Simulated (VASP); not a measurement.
Input of a VASP 6.6.1 run:

INCAR

```
SYSTEM = Sr2CaCoO6
ALGO = Normal ; EDIFF = 1E-6
ENCUT = 520 ; GGA = PS
ISIF = 2 ; ISMEAR = 0
LASPH = .TRUE. ; LCHARG = .FALSE.
LREAL = .FALSE. ; LWAVE = .FALSE.
NBANDS = 48 ; NELM = 80
PREC = Accurate ; SIGMA = 0.0503
```

File KPOINTS:

```
k-points
0
G
  4 4 4
  0 0 0
```

POSCAR

```
Sr2CaCoO6
1.0
    0.0000000000      3.9921990000      3.9921990000
    3.9921990000      0.0000000000      3.9921990000
    3.9921990000      3.9921990000      0.0000000000
Ca Sr O Co
1 2 6 1
Direct
    0.0000000000      0.0000000000      0.0000000000
    0.2500000000      0.2500000000      0.2500000000
    0.7500000000      0.7500000000      0.7500000000
    0.7500000000      0.2500000000      0.2500000000
    0.2500000000      0.7500000000      0.2500000000
    0.2500000000      0.7500000000      0.7500000000
    0.7500000000      0.2500000000      0.7500000000
    0.2500000000      0.2500000000      0.7500000000
    0.7500000000      0.7500000000      0.2500000000
    0.5000000000      0.5000000000      0.5000000000
```

Potentials or basis: VASP PAW PBE potentials, release 64 (Ca_sv, Sr_sv, O, Co).

Run with:

```console
$ cat potpaw_PBE.64/Ca_sv/POTCAR potpaw_PBE.64/Sr_sv/POTCAR potpaw_PBE.64/O/POTCAR potpaw_PBE.64/Co/POTCAR > POTCAR
$ mpirun -np 1 vasp_std > vasp.out
```

What does it give for the band gap on the k mesh?

None (metal or under the smearing width).

Estimate the pressure.

0.2 GPa.

Caveat: the PAW data sets were made with another functional, which shifts forces and pressure a little; an odd number of electrons without spin polarisation forces a metal; a magnetic or distorted state may lie lower; the run has no spin polarisation; semilocal functionals often make such compounds metallic where correlation or magnetic order opens a gap, which also shifts bond lengths. Spin polarisation is off, so any magnetic state and its effect on volume and gap are missing.

Run time: the PBEsol single point behind this (10 atoms in its input) took 65 s on one MPI rank of Intel Xeon Platinum 8559C (Emerald Rapids). The host was shared, so the time is rough.
